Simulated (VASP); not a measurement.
Computed with PBEsol GGA, VASP's PBE PAW potentials (set 64) (plane waves; VASP).

VASP input:

POSCAR:
```
Na
4.1361310
 -0.5000000141   0.5000000141   0.5000000141
  0.5000000141  -0.5000000141   0.5000000141
  0.5000000141   0.5000000141  -0.5000000141
Na
1
Cartesian
  1.0000000283   0.0000000000   0.0000000000
```

**INCAR**
```
! general
SYSTEM = Na
PREC   = Accurate
ENCUT  = 530   ! plane-wave cut-off (eV)
LREAL  = F   ! projection in real space or not
LASPH  = T   ! aspherical one-centre terms

! electronic loop
EDIFF  = 1E-7   ! SCF stop (eV)
NELM   = 100
ALGO   = Normal   ! blocked Davidson

! smearing
ISMEAR = 1   ! Methfessel-Paxton
SIGMA  = 0.1

! functional
GGA    = PS   ! PBEsol

! ions
IBRION = 6
NSW    = 1
ISIF   = 3
POTIM  = 0.015   ! step
NFREE  = 2

! output
LWAVE  = F
LCHARG = F
```

### KPOINTS
```
Regular mesh
0
Gamma
11 11 11
```

POTCAR, in this order: Na_pv (PBE.64 set). Program: vasp_std.

What VASP printed:

OSZICAR:
```
...
DAV:   7    -0.140078810887E+01    0.18333E-07   -0.39695E-09   952   0.168E-03
   5 F= -.14007881E+01 E0= -.14007493E+01  d E =-.116414E-03
       N       E                     dE             d eps       ncg     rms          rms(c)
DAV:   1    -0.143939865185E+01   -0.38611E-01   -0.15568E+00  1778   0.269E+01    0.136E+00
DAV:   2    -0.141241718614E+01    0.26981E-01   -0.37677E-02  1904   0.395E+00    0.711E-01
DAV:   3    -0.140270690602E+01    0.97103E-02   -0.17414E-02  1946   0.270E+00    0.775E-02
DAV:   4    -0.140209412242E+01    0.61278E-03   -0.10624E-03  1897   0.773E-01    0.651E-03
DAV:   5    -0.140209199578E+01    0.21266E-05   -0.11417E-05  2198   0.638E-02    0.378E-03
DAV:   6    -0.140209184219E+01    0.15359E-06   -0.56042E-07  2184   0.111E-02    0.299E-04
DAV:   7    -0.140209187721E+01   -0.35019E-07   -0.45524E-09   980   0.107E-03
   6 F= -.14020919E+01 E0= -.14020355E+01  d E =-.169222E-03
       N       E                     dE             d eps       ncg     rms          rms(c)
DAV:   1    -0.144737619190E+01   -0.45284E-01   -0.15806E+00  1827   0.250E+01    0.162E+00
DAV:   2    -0.141465568498E+01    0.32721E-01   -0.40529E-02  1876   0.403E+00    0.884E-01
DAV:   3    -0.140148675734E+01    0.13169E-01   -0.18496E-02  2002   0.277E+00    0.112E-01
DAV:   4    -0.140078764453E+01    0.69911E-03   -0.11984E-03  2072   0.816E-01    0.561E-03
DAV:   5    -0.140078781099E+01   -0.16646E-06   -0.71088E-06  2044   0.440E-02    0.397E-03
DAV:   6    -0.140078813258E+01   -0.32159E-06   -0.35854E-07  1981   0.929E-03    0.585E-04
DAV:   7    -0.140078811682E+01    0.15757E-07   -0.92112E-09   938   0.203E-03
   7 F= -.14007881E+01 E0= -.14007493E+01  d E =-.116413E-03
       N       E                     dE             d eps       ncg     rms          rms(c)
DAV:   1    -0.141587889413E+01   -0.15091E-01   -0.65356E-01  5565   0.152E+01    0.907E-01
DAV:   2    -0.140604411030E+01    0.98348E-02   -0.12864E-02  5747   0.216E+00    0.511E-01
DAV:   3    -0.140167158089E+01    0.43725E-02   -0.59566E-03  6363   0.155E+00    0.565E-02
DAV:   4    -0.140148293478E+01    0.18865E-03   -0.55569E-04  5719   0.547E-01    0.593E-03
DAV:   5    -0.140148177429E+01    0.11605E-05   -0.72666E-06  6363   0.521E-02    0.245E-03
DAV:   6    -0.140148169512E+01    0.79170E-07   -0.21738E-07  5635   0.618E-03
   8 F= -.14014817E+01 E0= -.14013922E+01  d E =-.268628E-03
       N       E                     dE             d eps       ncg     rms          rms(c)
DAV:   1    -0.141152810210E+01   -0.10046E-01   -0.32204E-01  6013   0.767E+00    0.832E-01
DAV:   2    -0.140540076530E+01    0.61273E-02   -0.39550E-03  5467   0.742E-01    0.511E-01
DAV:   3    -0.140147187283E+01    0.39289E-02   -0.11917E-03  5859   0.485E-01    0.124E-02
DAV:   4    -0.140147973590E+01   -0.78631E-05   -0.43196E-05  6223   0.889E-02    0.621E-03
DAV:   5    -0.140148188873E+01   -0.21528E-05   -0.11391E-06  6013   0.174E-02    0.573E-04
DAV:   6    -0.140148185900E+01    0.29729E-07   -0.53339E-08  4004   0.527E-03
   9 F= -.14014819E+01 E0= -.14013923E+01  d E =-.268616E-03
       N       E                     dE             d eps       ncg     rms          rms(c)
DAV:   1    -0.140645620719E+01   -0.49743E-02   -0.31443E-01  5971   0.774E+00    0.585E-01
DAV:   2    -0.140352444928E+01    0.29318E-02   -0.35497E-03  5348   0.684E-01    0.360E-01
DAV:   3    -0.140147417195E+01    0.20503E-02   -0.61395E-04  5936   0.360E-01    0.107E-02
DAV:   4    -0.140147984210E+01   -0.56701E-05   -0.29369E-05  6195   0.753E-02    0.374E-03
DAV:   5    -0.140148109581E+01   -0.12537E-05   -0.51415E-07  6272   0.124E-02    0.516E-04
DAV:   6    -0.140148149515E+01   -0.39934E-06   -0.25633E-08  3360   0.279E-03    0.156E-04
DAV:   7    -0.140148168908E+01   -0.19393E-06   -0.30586E-09  3003   0.908E-04    0.462E-05
DAV:   8    -0.140148175356E+01   -0.64484E-07   -0.58077E-10  2709   0.397E-04
  10 F= -.14014818E+01 E0= -.14013922E+01  d E =-.268631E-03
       N       E                     dE             d eps       ncg     rms          rms(c)
DAV:   1    -0.141142723040E+01   -0.99455E-02   -0.34473E-01  5740   0.798E+00    0.831E-01
DAV:   2    -0.140538852886E+01    0.60387E-02   -0.48891E-03  5376   0.849E-01    0.511E-01
DAV:   3    -0.140147376257E+01    0.39148E-02   -0.11732E-03  5740   0.471E-01    0.127E-02
DAV:   4    -0.140148015164E+01   -0.63891E-05   -0.44260E-05  5950   0.904E-02    0.759E-03
DAV:   5    -0.140148193206E+01   -0.17804E-05   -0.14176E-06  6006   0.195E-02    0.975E-04
DAV:   6    -0.140148190241E+01    0.29644E-07   -0.59403E-08  3976   0.589E-03
  11 F= -.14014819E+01 E0= -.14013924E+01  d E =-.268615E-03
       N       E                     dE             d eps       ncg     rms          rms(c)
DAV:   1    -0.140622328587E+01   -0.47414E-02   -0.27655E-01  5733   0.729E+00    0.585E-01
DAV:   2    -0.140341543059E+01    0.28079E-02   -0.36056E-03  5376   0.695E-01    0.360E-01
DAV:   3    -0.140147822753E+01    0.19372E-02   -0.61436E-04  5915   0.387E-01    0.108E-02
DAV:   4    -0.140148297035E+01   -0.47428E-05   -0.32162E-05  5929   0.784E-02    0.388E-03
DAV:   5    -0.140148241637E+01    0.55398E-06   -0.56161E-07  6335   0.132E-02    0.496E-04
DAV:   6    -0.140148196588E+01    0.45048E-06   -0.28753E-08  3220   0.306E-03    0.143E-04
DAV:   7    -0.140148180056E+01    0.16532E-06   -0.30721E-09  2870   0.903E-04    0.483E-05
DAV:   8    -0.140148174130E+01    0.59259E-07   -0.61830E-10  2723   0.419E-04
  12 F= -.14014817E+01 E0= -.14013922E+01  d E =-.268631E-03
       N       E                     dE             d eps       ncg     rms          rms(c)
DAV:   1    -0.141150819594E+01   -0.10026E-01   -0.35190E-01  5950   0.813E+00    0.832E-01
DAV:   2    -0.140538864187E+01    0.61196E-02   -0.41166E-03  5495   0.753E-01    0.511E-01
DAV:   3    -0.140147366851E+01    0.39150E-02   -0.11830E-03  5754   0.478E-01    0.125E-02
DAV:   4    -0.140148024136E+01   -0.65728E-05   -0.45335E-05  6286   0.906E-02    0.708E-03
DAV:   5    -0.140148192923E+01   -0.16879E-05   -0.13385E-06  5936   0.190E-02    0.870E-04
DAV:   6    -0.140148190519E+01    0.24033E-07   -0.72344E-08  4095   0.644E-03
  13 F= -.14014819E+01 E0= -.14013924E+01  d E =-.268614E-03
       N       E                     dE             d eps       ncg     rms          rms(c)
DAV:   1    -0.140284328203E+01   -0.13614E-02   -0.10318E+00   868   0.112E+01    0.413E-01
DAV:   2    -0.140260877053E+01    0.23451E-03   -0.13308E-02   833   0.138E+00    0.253E-01
DAV:   3    -0.140167534707E+01    0.93342E-03   -0.47243E-04   994   0.436E-01    0.776E-03
DAV:   4    -0.140168014029E+01   -0.47932E-05   -0.38635E-05   903   0.845E-02    0.393E-03
DAV:   5    -0.140167929527E+01    0.84503E-06   -0.68390E-07  1001   0.116E-02    0.419E-04
DAV:   6    -0.140167874439E+01    0.55088E-06   -0.36492E-08   525   0.382E-03    0.123E-04
DAV:   7    -0.140167869173E+01    0.52658E-07   -0.32747E-09   504   0.102E-03
  14 F= -.14016787E+01 E0= -.14015543E+01  d E =-.373287E-03
       N       E                     dE             d eps       ncg     rms          rms(c)
DAV:   1    -0.139760579876E+01    0.40729E-02   -0.35317E+00   784   0.196E+01    0.175E-02
DAV:   2    -0.140159320505E+01   -0.39874E-02   -0.39792E-02   833   0.247E+00    0.821E-03
DAV:   3    -0.140167675387E+01   -0.83549E-04   -0.82888E-04   826   0.368E-01    0.715E-03
DAV:   4    -0.140167917724E+01   -0.24234E-05   -0.41632E-05   889   0.122E-01    0.380E-03
DAV:   5    -0.140167931671E+01   -0.13946E-06   -0.98639E-07   903   0.127E-02    0.353E-03
DAV:   6    -0.140167873922E+01    0.57749E-06   -0.46022E-06   798   0.476E-02    0.906E-04
DAV:   7    -0.140167866257E+01    0.76645E-07   -0.17716E-07   399   0.948E-03
  15 F= -.14016787E+01 E0= -.14015542E+01  d E =-.373287E-03
```

OUTCAR:
```
------------------------ aborting loop because EDIFF is reached ----------------------------------------
  FORCE on cell =-STRESS in cart. coord.  units (eV):
  Direction    XX          YY          ZZ          XY          YZ          ZX
  --------------------------------------------------------------------------------------
  Total        0.0447930      0.0447930      0.0447930      0.0000000      0.0000000     -0.0000000
  in kB        2.0284671      2.0284671      2.0284671      0.0000000      0.0000000     -0.0000000
  external PRESSURE =       2.0284671 kB  Pullay stress =       0.0000000 kB
  volume of cell :       35.38
      direct lattice vectors                 reciprocal lattice vectors
    -2.068065558  2.068065558  2.068065558     0.000000000  0.241771833  0.241771833
     2.068065558 -2.068065558  2.068065558     0.241771833  0.000000000  0.241771833
     2.068065558  2.068065558 -2.068065558     0.241771833  0.241771833  0.000000000
 POSITION                                       TOTAL-FORCE (eV/Angst)
 -----------------------------------------------------------------------------------
     -0.01500      0.00000      0.00000        -0.000000     -0.000000     -0.000000
 -----------------------------------------------------------------------------------
    total drift:                               -0.000114     -0.000000     -0.000000
  FREE ENERGIE OF THE ION-ELECTRON SYSTEM (eV)
  ---------------------------------------------------
  free  energy   TOTEN  =        -1.4016786626 eV

  energy  without entropy=       -1.4013053759  energy(sigma->0) =       -1.40155423

   1 f/i=    0.000000 THz     0.000000 2PiTHz    0.000000 cm-1     0.000000 meV
             X         Y         Z           dx          dy          dz
      0.000000  0.000000  0.000000     0.724138    0.689655    0.000000

   2 f/i=    0.000000 THz     0.000000 2PiTHz    0.000000 cm-1     0.000000 meV
             X         Y         Z           dx          dy          dz
      0.000000  0.000000  0.000000     0.689655   -0.724138    0.000000

   3 f/i=    0.000000 THz     0.000000 2PiTHz    0.000000 cm-1     0.000000 meV
             X         Y         Z           dx          dy          dz
      0.000000  0.000000  0.000000     0.000000    0.000000    1.000000

 ELASTIC MODULI CONTR FROM IONIC RELAXATION (kBar)
 Direction    XX          YY          ZZ          XY          YZ          ZX
 --------------------------------------------------------------------------------
 XX           0.0000      0.0000      0.0000      0.0000      0.0000      0.0000
 YY           0.0000      0.0000      0.0000      0.0000      0.0000      0.0000
 ZZ           0.0000      0.0000      0.0000      0.0000      0.0000      0.0000
 XY           0.0000      0.0000      0.0000      0.0000      0.0000      0.0000
 YZ           0.0000      0.0000      0.0000      0.0000      0.0000      0.0000
 ZX           0.0000      0.0000      0.0000      0.0000      0.0000      0.0000
 --------------------------------------------------------------------------------

 TOTAL ELASTIC MODULI (kBar)
 Direction    XX          YY          ZZ          XY          YZ          ZX
 --------------------------------------------------------------------------------
 XX          97.7917     79.4912     79.4912      0.0000      0.0000     -0.0000
 YY          79.4912     97.7917     79.4912      0.0000      0.0000      0.0000
 ZZ          79.4912     79.4912     97.7917      0.0000      0.0000      0.0000
 XY           0.0000      0.0000      0.0000     77.8625      0.0000      0.0000
 YZ           0.0000      0.0000      0.0000      0.0000     77.8625      0.0000
 ZX          -0.0000      0.0000      0.0000      0.0000      0.0000     77.8625
 --------------------------------------------------------------------------------
```
(Selected blocks of OUTCAR.)

Finite-difference elastic constants of metals are sensitive to mesh and smearing. Only one mesh and one smearing were run here, so the shear constants of so soft a metal are rough.

The crystal is Na in the bcc structure. It was relaxed first, which changed the volume by -8 %. A pressure of about 2 kB is left, which matters in so soft a metal: the cell is somewhat smaller than at equilibrium with these settings, and the elastic constants belong to this compressed cell.
